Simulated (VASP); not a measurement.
These are r2SCAN meta-GGA, VASP's PBE PAW potentials (set 64) (plane waves; VASP) values and carry that method's errors.

Input for VASP

**INCAR**
```
ALGO=Normal
EDIFF=1E-7
ENCUT=520
ISIF=2
ISMEAR=-5
LASPH=.True.
LCHARG=.False.
LMAXMIX=4
LMIXTAU=.True.
LORBIT=11
LREAL=.False.
LWAVE=.False.
METAGGA=R2SCAN
NEDOS=601
NELM=100
PREC=Accurate
SYSTEM=NaNbO3
```

KPOINTS:
```
Automatic mesh
0
Gamma
6 6 6
0 0 0
```

File KPOINTS_OPT:
```
k-points along high-symmetry lines
10
Line-mode
Reciprocal
  0.000000   0.000000   0.000000 ! GAMMA
  0.000000   0.500000   0.000000 ! X

  0.000000   0.500000   0.000000 ! X
  0.500000   0.500000   0.000000 ! M

  0.500000   0.500000   0.000000 ! M
  0.000000   0.000000   0.000000 ! GAMMA

  0.000000   0.000000   0.000000 ! GAMMA
  0.500000   0.500000   0.500000 ! R

  0.500000   0.500000   0.500000 ! R
  0.000000   0.500000   0.000000 ! X

  0.500000   0.500000   0.500000 ! R
  0.500000   0.500000   0.000000 ! M
```

POSCAR:
```
NaNbO3
3.9463950
  1.0000000709   0.0000000000   0.0000000000
  0.0000000000   1.0000000709   0.0000000000
  0.0000000000   0.0000000000   1.0000000709
Na Nb O
1 1 3
Direct
  0.0000000000   0.0000000000   0.0000000000
  0.5000000000   0.5000000000   0.5000000000
  0.5000000000   0.5000000000   0.0000000000
  0.0000000000   0.5000000000   0.5000000000
  0.5000000000   0.0000000000   0.5000000000
```

POTCAR, in this order: Na_pv Nb_sv O (PBE.64 set). Program: vasp_std.

**Question.** Predict the energy per atom (σ→0), band gap (over mesh and band path).

**Answer.** 
The energy per atom (σ→0) comes out as -12.004 eV/atom. The band gap (over mesh and band path) comes out as 2.07 eV.

File OSZICAR:
```
...
DAV:  19    -0.600199744700E+02    0.44363E-06   -0.53364E-08   860   0.275E-03    0.126E-02
DAV:  20    -0.600199772340E+02   -0.27641E-05   -0.44394E-06  1205   0.238E-02    0.409E-03
DAV:  21    -0.600199774170E+02   -0.18294E-06   -0.56848E-07  1291   0.702E-03    0.551E-03
DAV:  22    -0.600199774611E+02   -0.44161E-07   -0.57669E-08   691   0.330E-03
   1 F= -.60019977E+02 E0= -.60019977E+02  d E =0.000000E+00
       N       E                     dE             ncg
       N       E                     dE             ncg
       N       E                     dE             ncg
```

The structure comes from a computed database's NaNbO3 entry (Pm-3m); this is the ideal cubic perovskite, which NaNbO3 takes only at high temperature; at room temperature its octahedra are tilted. The cell was relaxed first, with the atoms held on their cubic sites by symmetry, so the energy and gap are those of the untilted structure.
